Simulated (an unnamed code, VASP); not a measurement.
# Ga2PtS4: VASP beside the unnamed code, part 2 of 2

Aim: how closely do two programs agree when they are given the same cell, functional and k mesh? Of the first pair: The structure shown is the start of the unnamed-code relaxation below; VASP solves that cell, so the two are compared at the walk's first step.

VASP 6.6.1 and the unnamed code.

So far: The starting structure; the unnamed code: relaxation, PBE with D3(BJ); VASP: single point, PBE with D3(BJ), start cell, pair 1.

## 3. VASP: single point, PBE with D3(BJ), start cell, pair 1 (continued)

Level of this step: PBE with D3(BJ); plane waves and PAW (Pt, S, Ga_d) (VASP).

Numbers of over 12 decimals in the logs are rounded to 6 here.

From OUTCAR (step 3):

```text
ion  position               nearest neighbor table
   1  0.000  0.000  0.420-   3 2.42   3 2.42   2 2.42   2 2.42   3 2.42   2 2.42
   2  0.333  0.667  0.446-   1 2.42   1 2.42   1 2.42
   3  0.667  0.333  0.393-   1 2.42   1 2.42   1 2.42
   4  0.000  0.000  0.607-   6 2.34   6 2.34   6 2.34
   5  0.000  0.000  0.509-   7 2.34   7 2.34   7 2.34
   6  0.667  0.333  0.584-   4 2.34   4 2.34   4 2.34   7 2.47
   7  0.667  0.333  0.532-   5 2.34   5 2.34   5 2.34   6 2.47

  LATTYP: Found a hexagonal cell.
 ALAT       =     3.6000000000
 C/A-ratio  =    13.1666666667

 Subroutine GETGRP returns: Found  6 space group operations
 (whereof  6 operations were pure point group operations)

The static configuration has the point symmetry C_3v.

 Found      7 irreducible k-points:

   k-points           NKPTS =      7   k-points in BZ     NKDIM =      7   number of bands    NBANDS=     37

   dimension x,y,z NGX =    24 NGY =   24 NGZ =  320
   dimension x,y,z NGXF=    48 NGYF=   48 NGZF=  640

   ENCUT  =  400.0 eV  29.40 Ry    5.42 a.u.   5.87  5.87 77.30*2*pi/ulx,y,z

   NELECT =      60.0000    total number of electrons

 k-points in reciprocal lattice and weights: Automatic mesh
   0.00000000  0.00000000  0.00000000       0.028
   0.16666667 -0.00000000  0.00000000       0.167
   0.33333333  0.00000000  0.00000000       0.167
   0.50000000 -0.00000000  0.00000000       0.083
   0.16666667  0.16666667  0.00000000       0.167
   0.33333333  0.16666667  0.00000000       0.333
   0.33333333  0.33333333  0.00000000       0.056

 dipolmoment           0.000000      0.000000     -0.005616 electrons x Angstroem

 average (electrostatic) potential at core
       1 -77.6244       2 -94.7060       3 -94.6845       4 -94.3285       5 -94.3518
       6 -73.0680       7 -73.0716

 E-fermi :  -2.3297

 k-point     1 :       0.0000    0.0000    0.0000
  band No.  band energies     occupation
    ...
     26      -4.2650      2.00000
     27      -4.2366      2.00000
     28      -3.7970      2.00000
     29      -3.7970      2.00000
     30      -3.2407      2.00000
     31      -0.8597      0.00000
     32      -0.4404      0.00000
     33      -0.4404      0.00000
     34       0.1092      0.00000
     35       1.8898      0.00000
    ...

 k-point     2 :       0.1667   -0.0000    0.0000
  band No.  band energies     occupation
    ...
     26      -4.6153      2.00000
     27      -3.8700      2.00000
     28      -3.7382      2.00000
     29      -3.6181      2.00000
     30      -3.1488      2.00000
     31      -1.5106      0.00000
     32      -0.7504      0.00000
     33       0.0471      0.00000
     34       0.4264      0.00000
     35       1.7815      0.00000
    ...

 k-point     3 :       0.3333    0.0000    0.0000
  band No.  band energies     occupation
    ...
     26      -5.1913      2.00000
     27      -4.6807      2.00000
     28      -4.3535      2.00000
     29      -3.9762      2.00000
     30      -3.8386      2.00000
     31      -1.4550      0.00000
     32      -0.7904      0.00000
     33      -0.6460      0.00000
     34      -0.2592      0.00000
     35       1.6227      0.00000
    ...

 Edisp (eV)   -1.91756

  Total      -2.32531    -2.32531    -1.56006     0.00000     0.00000     0.00000
  in kB      -7.00289    -7.00288    -4.69828     0.00000     0.00000     0.00000
  external pressure =       -6.23 kB  Pullay stress =        0.00 kB

  energy-cutoff  :      400.00
  volume of cell :      532.00
      direct lattice vectors                 reciprocal lattice vectors
     3.600000000  0.000000000  0.000000000     0.277777778  0.160375098  0.000000000
    -1.800000000  3.117691000  0.000000000     0.000000000  0.320750196  0.000000000
     0.000000000  0.000000000 47.400000000     0.000000000  0.000000000  0.021097046

 POSITION                                       TOTAL-FORCE (eV/Angst)
 -----------------------------------------------------------------------------------
      0.00000      0.00000     19.88500         0.000000     -0.000000      0.062971
      0.00000      2.07846     21.12500        -0.000000      0.000000     -0.438388
      1.80000      1.03923     18.64500         0.000000      0.000000      0.411003
      0.00000      0.00000     28.75500         0.000000     -0.000000      0.073268
      0.00000      0.00000     24.12500         0.000000     -0.000000     -0.059377
      1.80000      1.03923     27.67500        -0.000000     -0.000000     -0.201142
      1.80000      1.03923     25.20500        -0.000000     -0.000000      0.151665
 -----------------------------------------------------------------------------------
    total drift:                               -0.000000      0.000210      0.000020

  FREE ENERGIE OF THE ION-ELECTRON SYSTEM (eV)
  ---------------------------------------------------
  free  energy   TOTEN  =       -33.9631495215 eV

  energy  without entropy=      -33.9631495215  energy(sigma->0) =      -33.96314952

 vacuum level on the upper side and lower side of the slab         2.752         2.843

 total charge
# of ion       s       p       d       tot
------------------------------------------
    1        0.673   0.729   7.938   9.341
    2        1.362   2.258   0.000   3.621
    3        1.360   2.259   0.000   3.619
    4        1.346   2.377   0.000   3.724
    5        1.348   2.374   0.000   3.723
    6        0.874   0.759  10.014  11.647
    7        0.875   0.760  10.014  11.648
--------------------------------------------------
tot          7.839  11.516  27.966  47.321

[... 3 further parts left out ...]
```

## 4. Side by side

Known differences besides the potentials themselves: the unnamed code cuts the interaction across the vacuum, VASP repeats the sheet with a dipole correction (LDIPOL); the data sets hold 68 valence electrons in the unnamed code (on its PAW soft_1 files) and 60 in VASP; the cutoff is 420 eV in the unnamed code and 400 eV in VASP. Total energies have different zeros and are not compared.

Forces (eV/Å; atoms numbered as in POSCAR):

| atom | unnamed code x, y, z | VASP x, y, z |
| --- | --- | --- |
| Pt1 | 0.000, 0.000, 0.064 | 0.000, 0.000, 0.063 |
| S2 | 0.000, 0.000, -0.404 | 0.000, 0.000, -0.438 |
| S3 | 0.000, 0.000, 0.377 | 0.000, 0.000, 0.411 |
| S4 | 0.000, 0.000, 0.066 | 0.000, 0.000, 0.073 |
| S5 | 0.000, 0.000, -0.052 | 0.000, 0.000, -0.059 |
| Ga6 | 0.000, 0.000, -0.195 | 0.000, 0.000, -0.201 |
| Ga7 | 0.000, 0.000, 0.145 | 0.000, 0.000, 0.152 |

The forces differ by 11 meV/Å r.m.s., which is 7.6 % of the r.m.s. force of 0.144 eV/Å (both taken over all components). Where the cell holds vacuum, a pressure given here is an average over it and none of the material.

## 5. The unnamed code: relaxation, PBE with D3(BJ)

This run makes the geometry at which the two programs are then compared.

The structure compared here is the end of the unnamed-code relaxation.

This is the run of step 2 again, met here at its other cell.

## 6. VASP: single point, PBE with D3(BJ), relaxed cell, pair 2

The same cell, functional, mesh and smearing now go to VASP, with its own data sets.

Input file INCAR:

```
SYSTEM = Ga2PtS4
PREC = Accurate
ENCUT = 400
EDIFF = 1E-06
NELM = 120
ISMEAR = -1
SIGMA = 0.02
LREAL = .FALSE.
ALGO = Normal
GGA = PE
IVDW = 12
NBANDS = 37
LASPH = .TRUE.
LORBIT = 11
LWAVE = .FALSE.
LCHARG = .FALSE.
ISIF = 2
LDIPOL = .TRUE.
IDIPOL = 3
DIPOL = 0.5 0.5 0.498
LVHAR = .TRUE.
GGA_COMPAT = .FALSE.
EFERMI = MIDGAP
NELMDL = -8
KPAR = 2
```

Input file POSCAR:

```
Ga2PtS4
1.0
    3.5691278860      0.0000000000      0.0000000000
   -1.7845639430      3.0909554187      0.0000000000
    0.0000000000      0.0000000000     47.4000000000
Pt S Ga
1 4 2
Direct
    0.0000000000      0.0000000000      0.4205742870
    0.3333333333      0.6666666667      0.4463071002
    0.6666666667      0.3333333333      0.3946933969
    0.0000000000      0.0000000000      0.6061247492
    0.0000000000      0.0000000000      0.5080254250
    0.6666666667      0.3333333333      0.5828529979
    0.6666666667      0.3333333333      0.5311899760
```

Input file KPOINTS:

```
Automatic mesh
0
Gamma
6 6 1
0 0 0
```

PAW data sets: Pt, S and Ga_d (PBE family, release 64).

On the command line:

```
> mpirun -np 2 vasp_std
```

Output:

```text
[... set-up lines as in an earlier step ...]
 entering main loop
       N       E                     dE             d eps       ncg     rms          rms(c)
DAV:   1     0.437335713452E+03    0.43734E+03   -0.21603E+04   598   0.114E+03
DAV:   2     0.275178943677E+02   -0.40982E+03   -0.39794E+03   731   0.273E+02
DAV:   3    -0.307787823092E+02   -0.58297E+02   -0.56752E+02   653   0.108E+02
DAV:   4    -0.338473330566E+02   -0.30686E+01   -0.30395E+01   751   0.283E+01
[...]
DAV:  25    -0.320263863379E+02   -0.30813E-04   -0.12279E-05   730   0.124E-01    0.154E-02
DAV:  26    -0.320264022001E+02   -0.15862E-04   -0.56700E-06   626   0.380E-02    0.243E-02
DAV:  27    -0.320264020077E+02    0.19248E-06   -0.27410E-06   500   0.340E-02
   1 F= -.33995876E+02 E0= -.33995876E+02  d E =-.189396E-18
```

OUTCAR, selected parts (step 6):

```text
 Edisp (eV)   -1.96947

  Total      -0.24224    -0.24224    -0.15465     0.00000     0.00000     0.00000
  in kB      -0.74222    -0.74222    -0.47385     0.00000     0.00000     0.00000
  external pressure =       -0.65 kB  Pullay stress =        0.00 kB

 POSITION                                       TOTAL-FORCE (eV/Angst)
 -----------------------------------------------------------------------------------
      0.00000      0.00000     19.93522         0.000000      0.000000     -0.000461
     -0.00000      2.06064     21.15496         0.000000      0.000000     -0.037315
      1.78456      1.03032     18.70847         0.000000      0.000000      0.037757
      0.00000      0.00000     28.73031         0.000000      0.000000      0.003585
      0.00000      0.00000     24.08041        -0.000000      0.000000     -0.003883
      1.78456      1.03032     27.62723        -0.000000      0.000000     -0.003337
      1.78456      1.03032     25.17840        -0.000000     -0.000000      0.003654
 -----------------------------------------------------------------------------------
    total drift:                               -0.000003      0.000001      0.000581

  FREE ENERGIE OF THE ION-ELECTRON SYSTEM (eV)
  ---------------------------------------------------
  free  energy   TOTEN  =       -33.9958755744 eV

  energy  without entropy=      -33.9958755744  energy(sigma->0) =      -33.99587557

[... 1 part as in an earlier step ...]

[... 2 further parts left out ...]
[key lines of the parts left out:]
E-fermi :  -2.2427
```

## 7. Side by side

What differs besides the data sets and the points named for the pairs above, as far as they apply: the data sets hold 68 valence electrons in the unnamed code (on its PAW soft_1 files) and 60 in VASP. Total energies have different zeros and are not compared.

Compared:

```csv
quantity,unnamed code,VASP,difference
gap on the k mesh (eV),1.694,1.697,-0.003
```

The largest component of a force difference here is 38 meV/Å. A gap on the mesh is an upper bound, since the band edges may lie between its points; neither run holds spin-orbit coupling, which can move the band edges of a compound of Pt. VASP's last cycles still show a density residual of 2e-03, so its state may not be settled. Where the cell holds vacuum, a pressure given here is an average over it and none of the material.

## 8. Outcome

```yaml
r_m_s_force_difference_single_point_pbe_with_d3_bj_start_cell_pair_1: 11 meV/Å
difference_in_gap_on_the_k_mesh_single_point_pbe_with_d3_bj_relaxed_cell_pair_2: -0.0031 eV
r_m_s_force_difference_single_point_pbe_with_d3_bj_relaxed_cell_pair_2: 12 meV/Å
```

In words: The r.m.s. force difference is 12 meV/Å (single point, PBE with D3(BJ), relaxed cell, pair 2), at about the 12 meV/Å picked in this series as the mark of a large difference. The data sets hold unlike numbers of valence electrons (68 in the unnamed code and 60 in VASP), so part of the differences may come from the potentials. Such differences can come from data sets, numerical settings and the points named under the comparisons, not from the functional's error against experiment.

[Lines on the potential files, build, host, timing and source positions are cut from VASP's logs without a mark.]

[Logs are printed without paths, hosts, clocks, repeated set-up lines and the standing remarks that a program may print on its own settings, such as how far it seeks lower states.]

[Hosts, paths, dates, database ids (printed as entryN), source tags and the programs' standing remarks are cut or masked in the printed files.]

[VASP runs that did not converge can be left out without a line of their own.]
